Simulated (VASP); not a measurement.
These are PBEsol GGA, VASP's PBE PAW potentials (set 64) (plane waves; VASP) values and carry that method's errors.

Input for VASP

INCAR:
```
SYSTEM = Mn
PREC = Accurate
ENCUT = 400
EDIFF = 1E-6
NELM = 100
ALGO = Normal
LREAL = .FALSE.
LASPH = .TRUE.
ISMEAR = 1
SIGMA = 0.1
GGA = PS
LMAXMIX = 4
ISPIN = 2
MAGMOM = 4.0
LORBIT = 10
LWAVE = .FALSE.
LCHARG = .FALSE.
IBRION = 2
ISIF = 3
NSW = 60
EDIFFG = -0.01
```

### KPOINTS
```
Automatic
0
gamma
 15 15 15
```

**POSCAR**
```
Mn
1
   -1.5405000000     1.5405000000     1.5405000000
    1.5405000000    -1.5405000000     1.5405000000
    1.5405000000     1.5405000000    -1.5405000000
Mn
1
Direct
  0.0000000000   0.0000000000   0.0000000000
```

POTCAR, in this order: Mn_pv (PBE.64 set). Program: vasp_std.

Output

OSZICAR:
```
...
DAV:   2    -0.842000788030E+01   -0.79919E+02   -0.76653E+02  5916   0.279E+02
DAV:   3    -0.976973707951E+01   -0.13497E+01   -0.13442E+01  6280   0.437E+01
DAV:   4    -0.978013945900E+01   -0.10402E-01   -0.10402E-01  6120   0.371E+00
DAV:   5    -0.978031438852E+01   -0.17493E-03   -0.17493E-03  6320   0.482E-01    0.123E+01
DAV:   6    -0.886671222265E+01    0.91360E+00   -0.52197E+00  5876   0.379E+01    0.566E+00
DAV:   7    -0.885521661986E+01    0.11496E-01   -0.39681E-01  5844   0.993E+00    0.250E+00
DAV:   8    -0.885570961819E+01   -0.49300E-03   -0.49803E-03  6044   0.937E-01    0.862E-01
DAV:   9    -0.885323846701E+01    0.24712E-02   -0.20989E-03  5928   0.597E-01    0.591E-01
DAV:  10    -0.885442190613E+01   -0.11834E-02   -0.79353E-04  5868   0.445E-01    0.504E-01
DAV:  11    -0.885543328643E+01   -0.10114E-02   -0.44974E-04  5964   0.254E-01    0.461E-01
DAV:  12    -0.885462160079E+01    0.81169E-03   -0.10567E-02  6116   0.115E+00    0.400E-01
DAV:  13    -0.885447844738E+01    0.14315E-03   -0.12483E-02  5960   0.118E+00    0.378E-01
DAV:  14    -0.885670906885E+01   -0.22306E-02   -0.36386E-03  6052   0.746E-01    0.212E-02
DAV:  15    -0.885670803784E+01    0.10310E-05   -0.19890E-05  5860   0.447E-02    0.254E-02
DAV:  16    -0.885670992656E+01   -0.18887E-05   -0.20164E-06  4556   0.165E-02    0.140E-02
DAV:  17    -0.885671139684E+01   -0.14703E-05   -0.56809E-06  4532   0.252E-02    0.627E-03
DAV:  18    -0.885671052968E+01    0.86716E-06   -0.44677E-07  2908   0.838E-03
   1 F= -.88567105E+01 E0= -.88574364E+01  d E =-.885671E+01  mag=     2.9264
       N       E                     dE             d eps       ncg     rms          rms(c)
DAV:   1    -0.317952508275E+02   -0.22939E+02   -0.18489E+02  5768   0.228E+02    0.556E+01
DAV:   2    -0.100175902085E+02    0.21778E+02   -0.55864E+01  5768   0.152E+02    0.191E+01
DAV:   3    -0.977219066672E+01    0.24540E+00   -0.17257E+00  6140   0.179E+01    0.113E+01
DAV:   4    -0.961049951373E+01    0.16169E+00   -0.69411E-02  5948   0.363E+00    0.642E+00
DAV:   5    -0.958792822234E+01    0.22571E-01   -0.68986E-02  5880   0.301E+00    0.756E-01
DAV:   6    -0.958629742611E+01    0.16308E-02   -0.56651E-03  6456   0.120E+00    0.381E-01
DAV:   7    -0.958770432298E+01   -0.14069E-02   -0.21529E-03  6072   0.545E-01    0.168E-01
DAV:   8    -0.958777225266E+01   -0.67930E-04   -0.12859E-04  6020   0.167E-01    0.897E-02
DAV:   9    -0.958775080942E+01    0.21443E-04   -0.72463E-06  6076   0.318E-02    0.443E-02
DAV:  10    -0.958776228967E+01   -0.11480E-04   -0.10841E-05  5916   0.446E-02    0.385E-03
DAV:  11    -0.958776220082E+01    0.88845E-07   -0.21366E-07  2944   0.563E-03
   2 F= -.95877622E+01 E0= -.95879292E+01  d E =-.731052E+00  mag=    -0.8383
       N       E                     dE             d eps       ncg     rms          rms(c)
DAV:   1    -0.985140944458E+01   -0.26365E+00   -0.21659E+00  5864   0.295E+01    0.448E+00
DAV:   2    -0.962091994620E+01    0.23049E+00   -0.67010E-01  5860   0.159E+01    0.162E+00
DAV:   3    -0.961106772675E+01    0.98522E-02   -0.22378E-02  5928   0.282E+00    0.711E-01
DAV:   4    -0.960988208828E+01    0.11856E-02   -0.59852E-04  6084   0.284E-01    0.375E-01
DAV:   5    -0.960933813085E+01    0.54396E-03   -0.10737E-03  5884   0.393E-01    0.544E-02
DAV:   6    -0.960932978854E+01    0.83423E-05   -0.24245E-05  6288   0.625E-02    0.389E-02
DAV:   7    -0.960931939654E+01    0.10392E-04   -0.70816E-06  5992   0.274E-02    0.135E-02
DAV:   8    -0.960932091310E+01   -0.15166E-05   -0.20497E-06  5728   0.226E-02    0.317E-03
DAV:   9    -0.960932136295E+01   -0.44985E-06   -0.28746E-08  2880   0.226E-03
   3 F= -.96093214E+01 E0= -.96092445E+01  d E =-.752611E+00  mag=    -0.7900
       N       E                     dE             d eps       ncg     rms          rms(c)
DAV:   1    -0.105488934022E+02   -0.93957E+00   -0.85169E+00  5888   0.589E+01    0.937E+00
DAV:   2    -0.963869607940E+01    0.91020E+00   -0.22240E+00  5836   0.306E+01    0.291E+00
DAV:   3    -0.961524410895E+01    0.23452E-01   -0.49853E-02  6004   0.410E+00    0.145E+00
DAV:   4    -0.960986407710E+01    0.53800E-02   -0.19742E-03  6044   0.518E-01    0.850E-01
DAV:   5    -0.960796119390E+01    0.19029E-02   -0.35018E-03  5872   0.705E-01    0.110E-01
DAV:   6    -0.960790855775E+01    0.52636E-04   -0.11489E-04  6424   0.145E-01    0.774E-02
DAV:   7    -0.960788626806E+01    0.22290E-04   -0.39708E-05  6016   0.710E-02    0.284E-02
DAV:   8    -0.960789451578E+01   -0.82477E-05   -0.82968E-06  6024   0.441E-02    0.975E-03
DAV:   9    -0.960789523333E+01   -0.71755E-06   -0.31685E-07  3316   0.920E-03
   4 F= -.96078952E+01 E0= -.96078600E+01  d E =-.751185E+00  mag=    -0.6292
       N       E                     dE             d eps       ncg     rms          rms(c)
DAV:   1    -0.991814210415E+01   -0.31025E+00   -0.27974E+00  5860   0.349E+01    0.483E+00
DAV:   2    -0.963305956744E+01    0.28508E+00   -0.79484E-01  5868   0.176E+01    0.176E+00
DAV:   3    -0.961875157548E+01    0.14308E-01   -0.28529E-02  5936   0.331E+00    0.739E-01
DAV:   4    -0.961734065241E+01    0.14109E-02   -0.89193E-04  6068   0.394E-01    0.383E-01
DAV:   5    -0.961663377254E+01    0.70688E-03   -0.14773E-03  5896   0.506E-01    0.502E-02
DAV:   6    -0.961663164514E+01    0.21274E-05   -0.42285E-05  6360   0.994E-02    0.268E-02
DAV:   7    -0.961663030277E+01    0.13424E-05   -0.51208E-06  6064   0.333E-02    0.849E-03
DAV:   8    -0.961663194212E+01   -0.16394E-05   -0.78445E-07  3516   0.124E-02    0.125E-03
DAV:   9    -0.961663183322E+01    0.10891E-06   -0.42563E-08  2880   0.243E-03
   5 F= -.96166318E+01 E0= -.96166774E+01  d E =-.759921E+00  mag=    -0.6950
       N       E                     dE             d eps       ncg     rms          rms(c)
DAV:   1    -0.963042244333E+01   -0.13791E-01   -0.12536E-01  5876   0.729E+00    0.108E+00
DAV:   2    -0.961716531722E+01    0.13257E-01   -0.37992E-02  5864   0.383E+00    0.376E-01
DAV:   3    -0.961660023617E+01    0.56508E-03   -0.12583E-03  5944   0.684E-01    0.154E-01
DAV:   4    -0.961653313823E+01    0.67098E-04   -0.40821E-05  6072   0.803E-02    0.864E-02
DAV:   5    -0.961650398534E+01    0.29153E-04   -0.61884E-05  5888   0.100E-01    0.108E-02
DAV:   6    -0.961650288313E+01    0.11022E-05   -0.16779E-06  5572   0.175E-02    0.546E-03
DAV:   7    -0.961650225720E+01    0.62593E-06   -0.27241E-07  2928   0.777E-03
   6 F= -.96165023E+01 E0= -.96165763E+01  d E =-.759792E+00  mag=    -0.6808
       N       E                     dE             d eps       ncg     rms          rms(c)
DAV:   1    -0.966265954544E+01   -0.46157E-01   -0.43471E-01  5860   0.136E+01    0.191E+00
DAV:   2    -0.961836856742E+01    0.44291E-01   -0.12555E-01  5868   0.695E+00    0.667E-01
DAV:   3    -0.961638838632E+01    0.19802E-02   -0.39341E-03  5940   0.122E+00    0.296E-01
DAV:   4    -0.961614716087E+01    0.24123E-03   -0.11768E-04  6048   0.134E-01    0.149E-01
DAV:   5    -0.961602611796E+01    0.12104E-03   -0.19860E-04  5888   0.177E-01    0.148E-02
DAV:   6    -0.961602617413E+01   -0.56169E-07   -0.49848E-06  6280   0.288E-02
   7 F= -.96160262E+01 E0= -.96160293E+01  d E =0.476083E-03  mag=    -0.7094
       N       E                     dE             d eps       ncg     rms          rms(c)
DAV:   1    -0.963857899586E+01   -0.22553E-01   -0.19657E-01  5876   0.910E+00    0.135E+00
DAV:   2    -0.961774037089E+01    0.20839E-01   -0.59900E-02  5864   0.479E+00    0.472E-01
DAV:   3    -0.961684876116E+01    0.89161E-03   -0.19693E-03  5944   0.854E-01    0.196E-01
DAV:   4    -0.961674128378E+01    0.10748E-03   -0.61617E-05  6068   0.975E-02    0.108E-01
DAV:   5    -0.961669361239E+01    0.47671E-04   -0.95245E-05  5888   0.123E-01    0.125E-02
DAV:   6    -0.961669203220E+01    0.15802E-05   -0.24735E-06  5944   0.205E-02    0.678E-03
DAV:   7    -0.961669110895E+01    0.92325E-06   -0.37560E-07  2972   0.922E-03
   8 F= -.96166911E+01 E0= -.96167513E+01  d E =-.188852E-03  mag=    -0.6889
```

File OUTCAR:
```
------------------------ aborting loop because EDIFF is reached ----------------------------------------
  FORCE on cell =-STRESS in cart. coord.  units (eV):
  Direction    XX          YY          ZZ          XY          YZ          ZX
  --------------------------------------------------------------------------------------
  Total        0.0076751      0.0076751      0.0076751     -0.0000000     -0.0000000      0.0000000
  in kB        1.1750176      1.1750176      1.1750176     -0.0000000     -0.0000000      0.0000000
  external PRESSURE =       1.1750176 kB  Pullay stress =       0.0000000 kB
  volume of cell :       10.47
      direct lattice vectors                 reciprocal lattice vectors
    -1.377941190  1.377941190  1.377941190     0.000000000  0.362860189  0.362860189
     1.377941190 -1.377941190  1.377941190     0.362860189  0.000000000  0.362860189
     1.377941190  1.377941190 -1.377941190     0.362860189  0.362860189  0.000000000
 POSITION                                       TOTAL-FORCE (eV/Angst)
 -----------------------------------------------------------------------------------
     -0.00000      0.00000      0.00000         0.000000     -0.000000      0.000000
 -----------------------------------------------------------------------------------
    total drift:                                0.000000     -0.000000      0.000000
  FREE ENERGIE OF THE ION-ELECTRON SYSTEM (eV)
  ---------------------------------------------------
  free  energy   TOTEN  =        -9.6166911090 eV

  energy  without entropy=       -9.6168715787  energy(sigma->0) =       -9.61675127

 total charge

# of ion       s       p       d       tot
------------------------------------------
    1        0.431   6.432   5.174  12.037

 magnetization (x)

# of ion       s       p       d       tot
------------------------------------------
    1        0.003   0.008  -0.694  -0.683

 reached required accuracy - stopping structural energy minimisation
```
(Selected blocks of OUTCAR.)

**CONTCAR**
```
Mn
   1.00000000000000
    -1.3779411898042406    1.3779411898042406    1.3779411898042406
     1.3779411898042406   -1.3779411898042406    1.3779411898042406
     1.3779411898042406    1.3779411898042406   -1.3779411898042406
  Mn
     1
Direct
     0.0000000000000000    0.0000000000000000    0.0000000000000000
```

Energy and stress use the plane-wave basis of the starting cell. The moments were started parallel, and other spin orders were not tried in this run.

The structure comes from a measured Mn entry (Im-3m) of the Crystallography Open Database, whose conditions weren't checked. This run relaxes it. Symmetry was kept, so distortions that lower it aren't found.
